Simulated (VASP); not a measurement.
# Be18Al in VASP: notebook, part 2 of 2

VASP 6.6.1. The steps go on from the part before.

## Step 3: Single point, PBEsol

Input file INCAR:

```
SYSTEM = Be18Al
ALGO = Normal
EDIFF = 1E-6
ENCUT = 520
GGA = PS
ISIF = 2
ISMEAR = 0
LASPH = .True.
LCHARG = .False.
LREAL = Auto
LWAVE = .False.
NBANDS = 34
NELM = 100
PREC = Accurate
SIGMA = 0.15
```

Input file KPOINTS:

```
k-points
0
Gamma
  4 3 1
  0 0 0
```

Input file POSCAR:

```
Be18Al
1.0
    4.5800000000      0.0000000000      0.0000000000
    3.4350000000      5.9495950000      0.0000000000
    0.0000000000      0.0000000000     14.5884300000
Be Al
18 1
Direct
    0.0000000000      0.0000000000      0.0685474722
    0.5000000000      0.0000000000      0.0685474722
    0.0000000420      0.3333332773      0.0685474722
    0.5000000420      0.3333332773      0.0685474722
   -0.0000000420      0.6666667227      0.0685474722
    0.4999999580      0.6666667227      0.0685474722
   -0.1717568441      0.2282557048      0.1941058085
    0.3345506781      0.2214794452      0.1957332626
   -0.1634122260      0.5548372620      0.1923078083
    0.3312251925      0.5552036735      0.1911688921
   -0.1676344731      0.8869929802      0.1930788988
    0.3348581287      0.8921230773      0.1928289747
   -0.0071628350      0.0043041585      0.3135597182
    0.4989862563     -0.0028966678      0.3224359989
   -0.0004939964      0.3313823882      0.3200914012
    0.4942940050      0.3361617051      0.3218312731
   -0.0027453579      0.6629923549      0.3135926895
    0.5031917048      0.6622291097      0.3128322924
    0.1716613031      0.7804015231      0.4551746830
```

Potentials or basis: VASP PAW PBE potentials, release 64 (Be, Al).

Launch:

```sh
> cat potpaw_PBE.64/Be/POTCAR potpaw_PBE.64/Al/POTCAR > POTCAR
> mpirun -np 1 vasp_std > vasp.out
```

OUTCAR:

```text
SYSTEM = Be18Al
   EDIFF = 1E-6
   ENCUT = 520
   GGA = PS
   ISIF = 2
   ISMEAR = 0
   LASPH = .True.
   LREAL = Auto
   NELM = 100
   PREC = Accurate

 ion  position               nearest neighbor table
   1  0.000  0.000  0.069-  12 2.25  11 2.26   7 2.28   5 2.29   3 2.29   6 2.29   4 2.29   2 2.29
                             2 2.29
   2  0.500  0.000  0.069-  12 2.23  11 2.24   8 2.28   6 2.29   4 2.29   3 2.29   5 2.29   1 2.29
                             1 2.29
   3  0.000  0.333  0.069-   9 2.24   7 2.25   8 2.28   1 2.29   2 2.29   4 2.29   4 2.29   6 2.29
                             5 2.29
   4  0.500  0.333  0.069-  10 2.22   7 2.25   8 2.28   2 2.29   1 2.29   3 2.29   3 2.29   5 2.29
                             6 2.29
   5  1.000  0.667  0.069-  10 2.22   9 2.23  11 2.24   1 2.29   2 2.29   6 2.29   6 2.29   4 2.29
                             3 2.29
   6  0.500  0.667  0.069-  10 2.23   9 2.25  12 2.26   2 2.29   1 2.29   5 2.29   5 2.29   3 2.29
                             4 2.29
   7  0.828  0.228  0.194-  13 2.19  15 2.25   4 2.25   3 2.25  10 2.26   9 2.26   1 2.28   8 2.28
                            16 2.29   8 2.30  12 2.31  11 2.34
   8  0.335  0.221  0.196-  15 2.25  16 2.26  12 2.26   2 2.28   4 2.28  14 2.28   3 2.28   7 2.28
                             9 2.29  10 2.29  11 2.29   7 2.30
   9  0.837  0.555  0.192-  17 2.18  18 2.20   5 2.23   3 2.24   6 2.25   7 2.26  10 2.27  11 2.27
[... 4 lines left out ...]
                             8 2.29  14 2.30  12 2.32   7 2.34
  12  0.335  0.892  0.193-  18 2.22  13 2.22   2 2.23   1 2.25   6 2.26  11 2.26   8 2.26  14 2.28
                             9 2.31   7 2.31  11 2.32  10 2.32
  13  0.993  0.004  0.314-   7 2.19  11 2.21  12 2.22  15 2.26  16 2.28  14 2.29  14 2.30  17 2.33
                            18 2.34  19 2.46
  14  0.499  0.997  0.322-   8 2.28  12 2.28  13 2.29  15 2.29  17 2.29  18 2.30  13 2.30  11 2.30
                            16 2.32
  15  1.000  0.331  0.320-   7 2.25   8 2.25  13 2.26  17 2.27  18 2.28  16 2.28   9 2.29  14 2.29
                            16 2.30
  16  0.494  0.336  0.322-   8 2.26  17 2.26  18 2.26  15 2.28  13 2.28   7 2.29  15 2.30  10 2.31
                            14 2.32
  17  0.997  0.663  0.314-   9 2.18  11 2.21  10 2.22  16 2.26  18 2.27  15 2.27  14 2.29  18 2.31
                            13 2.33  19 2.49
  18  0.503  0.662  0.313-   9 2.20  10 2.21  12 2.22  16 2.26  17 2.27  15 2.28  14 2.30  17 2.31
                            13 2.34  19 2.46
  19  0.172  0.780  0.455-  18 2.46  13 2.46  17 2.49

[... 189 lines left out ...]
 maximum number of plane-waves:     10728
 NGX is ok and might be reduce to    36
   NGX = 17   NGY = 25   NGZ = 55

 number of electron      39.0000000 magnetization

 Free energy of the ion-electron system (eV)
  ---------------------------------------------------
  ext. energy  EPLUGINS =         0.00000000
  ---------------------------------------------------
  free energy    TOTEN  =       -68.77765650 eV

  energy without entropy =      -68.71197416  energy(sigma->0) =      -68.74481533

 E-fermi :  -0.2319     XC(G=0):  -5.8447

 val. band max:       -0.2933282195   @ k =   0.5000   0.0000   0.0000
 cond. band min:      -0.2004139853   @ k =   0.5000   0.3333   0.0000
 fundamental gap:      0.0929142342
 Fermi energy:        -0.2318534176

 k-point     1 :       0.0000    0.0000    0.0000
  band No.  band energies     occupation
      1      -9.8964      2.00000
      2      -7.8901      2.00000
      3      -6.7791      2.00000
      4      -6.7270      2.00000
      5      -5.6017      2.00000
      6      -4.6364      2.00000
[... 227 lines left out ...]
     30       3.8881      0.00000
     31       4.2410      0.00000
 [bands above 31 left out]

------------------------ aborting loop because EDIFF is reached ----------------------------------------

  FORCE on cell =-STRESS in cart. coord.  units (eV):
  Direction    XX          YY          ZZ          XY          YZ          ZX
  --------------------------------------------------------------------------------------
  -------------------------------------------------------------------------------------
  Total      -13.2540606    -14.7005271      0.2632960      1.2841463      0.0634552     -0.0032579
  in kB      -53.4192883    -59.2491403      1.0611906      5.1756353      0.2557505     -0.0131309
  external PRESSURE =     -37.2024127 kB  Pullay stress =       0.0000000 kB

 VOLUME and BASIS-vectors are now :
 -----------------------------------------------------------------------------
  energy-cutoff  :      520.00
  volume of cell :      397.52
      direct lattice vectors                 reciprocal lattice vectors
     4.580000000  0.000000000  0.000000000     0.218340611 -0.126059001  0.000000000
     3.435000000  5.949595000  0.000000000     0.000000000  0.168078668  0.000000000
     0.000000000  0.000000000 14.588430000     0.000000000  0.000000000  0.068547472

 POSITION                                       TOTAL-FORCE (eV/Angst)
 -----------------------------------------------------------------------------------
      0.00000      0.00000      1.00000        -0.045584      0.057755     -0.049145
      2.29000      0.00000      1.00000         0.072402      0.013173     -0.017447
      1.14500      1.98320      1.00000         0.035739     -0.046696      0.065595
      3.43500      1.98320      1.00000        -0.034424     -0.091212     -0.002505
      6.87000      3.96640      1.00000        -0.069311      0.050806     -0.030040
      4.58000      3.96640      1.00000         0.055023      0.014736     -0.030990
[... 11 lines left out ...]
      4.57937      3.93999      4.56373         0.004169     -0.001378      0.014203
      3.46689      4.64307      6.64028        -0.001506      0.006583     -0.000373
 -----------------------------------------------------------------------------------
    total drift:                               -0.000784      0.001306     -0.005379

  FREE ENERGIE OF THE ION-ELECTRON SYSTEM (eV)
  ---------------------------------------------------
  free  energy   TOTEN  =       -68.7776564958 eV

  energy  without entropy=      -68.7119741558  energy(sigma->0) =      -68.74481533
```

OSZICAR:

```text
N       E                     dE             d eps       ncg     rms          rms(c)
DAV:   1     0.978746240027E+02    0.97875E+02   -0.12683E+04   476   0.849E+02
DAV:   2    -0.660366486947E+02   -0.16391E+03   -0.15578E+03   618   0.161E+02
DAV:   3    -0.761572791461E+02   -0.10121E+02   -0.98949E+01   608   0.372E+01
[... 11 lines left out ...]
DAV:  15    -0.687770058890E+02   -0.20892E-02   -0.65989E-04   534   0.941E-02    0.161E-02
DAV:  16    -0.687776176100E+02   -0.61172E-03   -0.22900E-04   564   0.554E-02    0.883E-03
DAV:  17    -0.687776502210E+02   -0.32611E-04   -0.30919E-05   544   0.232E-02    0.366E-03
DAV:  18    -0.687776562416E+02   -0.60206E-05   -0.76199E-06   504   0.115E-02    0.152E-03
DAV:  19    -0.687776564958E+02   -0.25411E-06   -0.39851E-07   514   0.276E-03
   1 F= -.68777656E+02 E0= -.68744815E+02  d E =-.656823E-01
```

stdout:

```text
POSCAR found type information on POSCAR BeAl
 POSCAR found :  2 types and      19 ions
 scaLAPACK will be used
 -----------------------------------------------------------------------------
|                                                                             |
|                                                                             |
|     You enforced a specific xc type in the INCAR file but a different       |
|     I HOPE YOU KNOW WHAT YOU ARE DOING!                                     |
|                                                                             |
 -----------------------------------------------------------------------------

 LDA part: xc-table for (Slater+PW92), standard interpolation
 POSCAR, INCAR and KPOINTS ok, starting setup
 FFT: planning ... GRIDC
 FFT: planning ... GRID_SOFT
 FFT: planning ... GRID
 WAVECAR not read
 entering main loop
```

Wall time 2.8 min (1 thread of Intel Xeon Platinum 8175M at 2.50GHz (Skylake/Cascade Lake), shared host); peak memory 0.47 GiB.

What came out:

* Free energy: -68.7777 eV
* Largest force: 0.098 eV/Å
* Band gap on the k mesh: zero (an odd number of electrons rules out a gap without spin polarisation)

Forces on the atoms (eV/Å):
```
Be  -0.046  0.058 -0.049
Be   0.072  0.013 -0.017
Be   0.036 -0.047  0.066
Be  -0.034 -0.091 -0.003
Be  -0.069  0.051 -0.030
Be   0.055  0.015 -0.031
Be  -0.006 -0.013 -0.009
Be   0.006 -0.003 -0.019
Be  -0.010 -0.014  0.014
Be  -0.002 -0.007  0.001
Be   0.002  0.010 -0.008
Be  -0.014  0.001 -0.003
Be  -0.009  0.007  0.027
Be   0.007 -0.010  0.019
Be   0.005  0.005  0.008
Be   0.002  0.014 -0.010
Be   0.004  0.006  0.030
Be   0.004 -0.001  0.014
Al  -0.002  0.007  0.000
```

Caveat: the k points lie up to 0.38 Å⁻¹ apart, too coarse for converged energies and pressures of a metal; there is no dipole correction, which matters where the two faces differ; the PAW data sets were made with another functional, which shifts forces and pressure a little.

## Step 4: Single point, PBEsol

Input file INCAR:

```
SYSTEM = Be18Al
PREC = Accurate ; ENCUT = 520
EDIFF = 1E-6 ; ISMEAR = 0
SIGMA = 0.15 ; LREAL = Auto
LASPH = .True. ; NELM = 60
ALGO = Normal ; ISIF = 2
LWAVE = .False. ; LCHARG = .False.
GGA = PS ; NBANDS = 34
```

Input file KPOINTS:

```
Automatic mesh
0
Gamma
  4 3 1
  0 0 0
```

Input file POSCAR:

```
Be18Al
1.0
    4.5800000000      0.0000000000      0.0000000000
    3.4350000000      5.9495950000      0.0000000000
    0.0000000000      0.0000000000     14.5884300000
Be Al
18 1
Direct
    0.0000000000      0.0000000000      0.0685474722
    0.5000000000      0.0000000000      0.0685474722
    0.0000000420      0.3333332773      0.0685474722
    0.5000000420      0.3333332773      0.0685474722
   -0.0000000420      0.6666667227      0.0685474722
    0.4999999580      0.6666667227      0.0685474722
   -0.1735427542      0.2313912123      0.1928843611
    0.3368339269      0.2203402080      0.1946290999
   -0.1591917915      0.5557855619      0.1935901259
    0.3286977482      0.5565817505      0.1917299531
   -0.1684279286      0.8849298146      0.1929245985
    0.3332528896      0.8926054631      0.1925073500
   -0.0142409346      0.0081800526      0.3100141688
    0.4971562149     -0.0013026097      0.3207107276
    0.0019851520      0.3301112093      0.3200515066
    0.4932223974      0.3366918252      0.3199262703
    0.0004448851      0.6689683920      0.3200768691
    0.5045862753      0.6617833651      0.3122978963
    0.2365997954      0.8512957605      0.4546899838
```

Launch:

```sh
> cat potpaw_PBE.64/Be/POTCAR potpaw_PBE.64/Al/POTCAR > POTCAR
> mpirun -np 1 vasp_std > vasp.out
```

Wall time 2.9 min (1 thread of Intel Xeon Platinum 8175M at 2.50GHz (Skylake/Cascade Lake), shared host); peak memory 0.47 GiB.

It converged, with:

```
Free energy            : -68.7649 eV
Largest force          : 0.134 eV/Å
Band gap on the k mesh : zero (an odd number of electrons rules out a gap without spin polarisation)
```

Forces on the atoms (eV/Å):
```
Be  -0.118  0.061 -0.021
Be   0.115 -0.008 -0.032
Be   0.074  0.018  0.022
Be  -0.064 -0.045  0.016
Be  -0.054  0.029 -0.026
Be   0.073 -0.013 -0.033
Be  -0.002 -0.014 -0.008
Be   0.004  0.010 -0.007
Be  -0.007 -0.001 -0.011
Be   0.012 -0.002  0.007
Be   0.012  0.020  0.004
Be  -0.013 -0.010 -0.002
Be  -0.006 -0.020  0.014
Be   0.013  0.010 -0.008
Be  -0.007  0.001  0.020
Be   0.011 -0.007  0.009
Be  -0.005 -0.005  0.026
Be  -0.015  0.002  0.007
Al  -0.022 -0.026  0.022
```

Levels at points of the mesh, in eV from the Fermi level:
```tsv
k point	band 16	band 17	band 18	band 19	band 20	band 21	band 22	band 23	band 24	band 25
(0.00, 0.00, 0.00)	-1.43	-1.24	-0.59	-0.35	-0.21	0.98	1.55	2.02	2.89	2.92
(0.50, 0.00, 0.00)	-0.76	-0.70	-0.24	-0.10	0.14	0.51	0.52	1.13	2.08	2.24
```

Caveat: the k points lie up to 0.38 Å⁻¹ apart, too coarse for converged energies and pressures of a metal; there is no dipole correction, which matters where the two faces differ; the PAW data sets were made with another functional, which shifts forces and pressure a little.

## Step 5: Single point, PBEsol

Input file INCAR:

```
PREC = Accurate ; ENCUT = 520
EDIFF = 1E-6 ; ISMEAR = 0
SIGMA = 0.15 ; LREAL = Auto
LASPH = True ; NELM = 80
ALGO = Normal ; ISIF = 2
LWAVE = False ; LCHARG = False
GGA = PS ; NBANDS = 34
```

Input file KPOINTS:

```
Automatic mesh
0
Gamma
  4 3 1
```

Input file POSCAR:

```
Be18Al
1.0
    4.5800000000      0.0000000000      0.0000000000
    3.4350000000      5.9495950000      0.0000000000
    0.0000000000      0.0000000000     14.5884300000
Be Al
18 1
Direct
    0.0000000000      0.0000000000      0.0685474722
    0.5000000000      0.0000000000      0.0685474722
    0.0000000420      0.3333332773      0.0685474722
    0.5000000420      0.3333332773      0.0685474722
   -0.0000000420      0.6666667227      0.0685474722
    0.4999999580      0.6666667227      0.0685474722
   -0.1718181672      0.2278827382      0.1927955921
    0.3355036264      0.2229613949      0.1932263444
   -0.1635354553      0.5564135038      0.1953066917
    0.3297361829      0.5572053224      0.1939075007
   -0.1667849466      0.8852582403      0.1920882508
    0.3332730893      0.8904053133      0.1922112249
   -0.0106805512      0.0020739227      0.3103238662
    0.5016511637     -0.0002810275      0.3141453193
    0.0024989276      0.3272296686      0.3211136497
    0.4955460167      0.3345945396      0.3199536208
   -0.0019719249      0.6690248664      0.3218625993
    0.4966463512      0.6670828855      0.3184147300
    0.2577925642      0.9425569303      0.4566012244
```

Launch:

```sh
> cat potpaw_PBE.64/Be/POTCAR potpaw_PBE.64/Al/POTCAR > POTCAR
> mpirun -np 1 vasp_std > vasp.out
```

Run time: 2.8 min. Hardware: 1 thread of Intel Xeon Platinum 8175M at 2.50GHz (Skylake/Cascade Lake), shared host; peak memory 0.46 GiB.

Results (log left out):

```yaml
Free_energy: -68.7530 eV
Largest_force: 0.115 eV/Å
Band_gap_on_the_k_mesh: zero (an odd number of electrons rules out a gap without spin polarisation)
```

Forces in eV/Å, atoms in the order of the input:
```
Be  -0.100  0.054 -0.016
Be   0.086 -0.021 -0.038
Be   0.017  0.072 -0.033
Be  -0.008 -0.001  0.030
Be  -0.033 -0.030  0.015
Be   0.040 -0.074 -0.036
Be  -0.003 -0.016 -0.002
Be  -0.007  0.017 -0.001
Be  -0.013  0.002 -0.001
Be   0.011 -0.007  0.003
Be   0.014  0.012 -0.001
Be  -0.010 -0.007 -0.003
Be   0.004  0.013  0.007
Be  -0.016 -0.006  0.023
Be   0.001  0.011  0.013
Be  -0.001 -0.010  0.013
Be   0.007  0.002  0.014
Be   0.005 -0.010  0.005
Al   0.004 -0.002  0.009
```

Levels at points of the mesh, in eV from the Fermi level:
```csv
k point,band 16,band 17,band 18,band 19,band 20,band 21,band 22,band 23,band 24,band 25
"(0.00, 0.00, 0.00)",-1.38,-1.24,-0.62,-0.28,-0.24,1.03,1.56,1.81,2.82,3.14
"(0.50, 0.00, 0.00)",-0.72,-0.70,-0.24,-0.04,0.10,0.50,0.59,1.11,2.16,2.23
```

Caveat: the k points lie up to 0.38 Å⁻¹ apart, too coarse for converged energies and pressures of a metal; there is no dipole correction, which matters where the two faces differ; the PAW data sets were made with another functional, which shifts forces and pressure a little.

## Step 6: The runs side by side

```tsv
cell	gap on the mesh (eV)	largest force (eV/Å)
as given, atomic positions A	none	0.10
as given, atomic positions B	none	0.13
as given, atomic positions C	none	0.12
```

Alike in all rows: task single point; level PBEsol; potentials or basis VASP PAW PBE potentials, release 64 (Be, Al); no spin polarisation; k mesh 4 × 3 × 1; cutoff (eV) 520; smearing gaussian 0.15 eV.

Caveats: all runs use coarse meshes; there is no dipole correction, which matters where the two faces differ; the PAW data sets were made with another functional, which shifts forces and pressure a little.

Total energies depend on the potentials used, so only differences within one code and one set of settings carry meaning.

The gap in the log of VASP goes by the Fermi energy; the results here count the filled bands.